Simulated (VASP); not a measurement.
All values below come from RPBE GGA, VASP's PBE PAW potentials (set 64) (plane waves; VASP).

A VASP calculation is set up with these files.

INCAR:
```
SYSTEM=HfS2
PREC=Accurate; ENCUT=520; LREAL=.False.
LASPH=.True.
EDIFF=1E-6; NELM=100; ALGO=Normal
LMAXMIX=6
ISMEAR=0; SIGMA=0.05
GGA=RP
IBRION=2; NSW=60; ISIF=3
EDIFFG=-0.02
LWAVE=.False.; LCHARG=.False.
```

KPOINTS:
```
Automatic mesh
0
G
  6 6 3
0 0 0
```

**POSCAR**
```
HfS2
1
    1.8435125811    -3.1930572310     0.0000000000
    1.8435125811     3.1930572310    -0.0000000000
   -0.0000000000     0.0000000000     7.2340976579
Hf S
1 2
Direct
  0.0000000000   0.0000000000   0.0000000000
  0.3333330000   0.6666670000   0.1994009971
  0.6666670000   0.3333330000   0.8005990029
```

POTCAR, in this order: Hf_pv S (PBE.64 set). Program: vasp_std.

Output

### OSZICAR
```
       N       E                     dE             d eps       ncg     rms          rms(c)
DAV:   1     0.105039309500E+03    0.10504E+03   -0.10712E+04   510   0.126E+03
DAV:   2    -0.166971206278E+02   -0.12174E+03   -0.11872E+03   657   0.251E+02
DAV:   3    -0.238370899954E+02   -0.71400E+01   -0.71264E+01   706   0.572E+01
DAV:   4    -0.239413583916E+02   -0.10427E+00   -0.10420E+00   701   0.787E+00
DAV:   5    -0.239442324019E+02   -0.28740E-02   -0.28736E-02   721   0.119E+00    0.460E+01
DAV:   6    -0.220802215605E+02    0.18640E+01   -0.61539E+00   615   0.123E+01    0.355E+01
DAV:   7    -0.220667871426E+02    0.13434E-01   -0.19863E+00   697   0.877E+00    0.377E+00
DAV:   8    -0.219930164652E+02    0.73771E-01   -0.39961E-01   552   0.374E+00    0.179E+00
DAV:   9    -0.219909022948E+02    0.21142E-02   -0.29026E-02   706   0.119E+00    0.971E-01
DAV:  10    -0.219908302217E+02    0.72073E-04   -0.34064E-03   685   0.337E-01    0.308E-01
DAV:  11    -0.219908207422E+02    0.94794E-05   -0.56620E-04   699   0.164E-01    0.266E-01
DAV:  12    -0.219908038332E+02    0.16909E-04   -0.56779E-05   702   0.518E-02    0.106E-01
DAV:  13    -0.219907993210E+02    0.45123E-05   -0.14069E-05   678   0.297E-02    0.265E-02
DAV:  14    -0.219907985321E+02    0.78889E-06   -0.15930E-06   597   0.112E-02
   1 F= -.21990799E+02 E0= -.21990799E+02  d E =-.219908E+02
       N       E                     dE             d eps       ncg     rms          rms(c)
DAV:   1    -0.219920625744E+02   -0.12633E-02   -0.46154E-02   531   0.156E+00    0.652E-01
DAV:   2    -0.219911582055E+02    0.90437E-03   -0.29772E-03   664   0.377E-01    0.179E-01
DAV:   3    -0.219908965930E+02    0.26161E-03   -0.45569E-04   608   0.142E-01    0.739E-02
DAV:   4    -0.219908631554E+02    0.33438E-04   -0.90917E-05   671   0.703E-02    0.720E-02
DAV:   5    -0.219908652905E+02   -0.21350E-05   -0.86983E-06   657   0.178E-02    0.240E-02
DAV:   6    -0.219908674342E+02   -0.21437E-05   -0.31096E-06   547   0.124E-02    0.140E-02
DAV:   7    -0.219908668565E+02    0.57764E-06   -0.74284E-07   367   0.611E-03
   2 F= -.21990867E+02 E0= -.21990867E+02  d E =-.683245E-04
       N       E                     dE             d eps       ncg     rms          rms(c)
DAV:   1    -0.219911655894E+02   -0.29816E-03   -0.81822E-03   524   0.659E-01    0.273E-01
DAV:   2    -0.219910090777E+02    0.15651E-03   -0.52323E-04   650   0.159E-01    0.750E-02
DAV:   3    -0.219909610384E+02    0.48039E-04   -0.80142E-05   608   0.597E-02    0.309E-02
DAV:   4    -0.219909524945E+02    0.85439E-05   -0.16543E-05   664   0.299E-02    0.299E-02
DAV:   5    -0.219909508202E+02    0.16743E-05   -0.13700E-06   467   0.735E-03    0.996E-03
DAV:   6    -0.219909493310E+02    0.14892E-05   -0.50940E-07   339   0.581E-03    0.629E-03
DAV:   7    -0.219909494948E+02   -0.16386E-06   -0.20250E-07   304   0.318E-03
   3 F= -.21990949E+02 E0= -.21990949E+02  d E =-.150963E-03
       N       E                     dE             d eps       ncg     rms          rms(c)
DAV:   1    -0.219912641173E+02   -0.31479E-03   -0.11694E-02   510   0.744E-01    0.865E-02
DAV:   2    -0.219910946167E+02    0.16950E-03   -0.48362E-04   622   0.156E-01    0.527E-02
DAV:   3    -0.219910562076E+02    0.38409E-04   -0.90542E-05   676   0.523E-02    0.293E-02
DAV:   4    -0.219910434973E+02    0.12710E-04   -0.13917E-05   657   0.210E-02    0.172E-02
DAV:   5    -0.219910366989E+02    0.67984E-05   -0.95109E-06   629   0.164E-02    0.902E-03
DAV:   6    -0.219910347435E+02    0.19554E-05   -0.17226E-06   610   0.863E-03    0.326E-03
DAV:   7    -0.219910343780E+02    0.36543E-06   -0.35714E-07   374   0.411E-03
   4 F= -.21991034E+02 E0= -.21991034E+02  d E =-.848832E-04
```

File OUTCAR:
```
------------------------ aborting loop because EDIFF is reached ----------------------------------------
  FORCE on cell =-STRESS in cart. coord.  units (eV):
  Direction    XX          YY          ZZ          XY          YZ          ZX
  --------------------------------------------------------------------------------------
  Total        0.0126785      0.0126785      0.0524869     -0.0000000     -0.0000000      0.0000000
  in kB        0.2389226      0.2389226      0.9891010     -0.0000000     -0.0000000      0.0000000
  external PRESSURE =       0.4889821 kB  Pullay stress =       0.0000000 kB
  volume of cell :       85.02
      direct lattice vectors                 reciprocal lattice vectors
     1.840694378 -3.188175961  0.000000000     0.271636620 -0.156829487  0.000000000
     1.840694378  3.188175961 -0.000000000     0.271636620  0.156829487  0.000000000
    -0.000000000  0.000000000  7.243807584    -0.000000000  0.000000000  0.138048946
  FREE ENERGIE OF THE ION-ELECTRON SYSTEM (eV)
  ---------------------------------------------------
  free  energy   TOTEN  =       -21.9910343780 eV

  energy  without entropy=      -21.9910343780  energy(sigma->0) =      -21.99103438

 reached required accuracy - stopping structural energy minimisation
```
(Selected blocks of OUTCAR.)

CONTCAR:
```
HfS2
   1.00000000000000
     1.8406943780463780   -3.1881759611515763    0.0000000000000000
     1.8406943780463780    3.1881759611515763   -0.0000000000000000
    -0.0000000000000000    0.0000000000000000    7.2438075836761975
  Hf              S
     1     2
Direct
     0.0000000000000000    0.0000000000000000    1.0000000000000000
     0.3333330000000032    0.6666669999999968    0.1992816782633469
     0.6666669999999968    0.3333330000000032    0.8007183217366531
```

Without a dispersion term in the relaxation, distances and binding between the weakly bound layers, chains or molecules are unreliable, and so is what depends on them.

The compound is HfS2 in the 1T layered structure. This run relaxes it. Symmetry was kept, so distortions that lower it aren't found. The start is the result of an earlier pass.
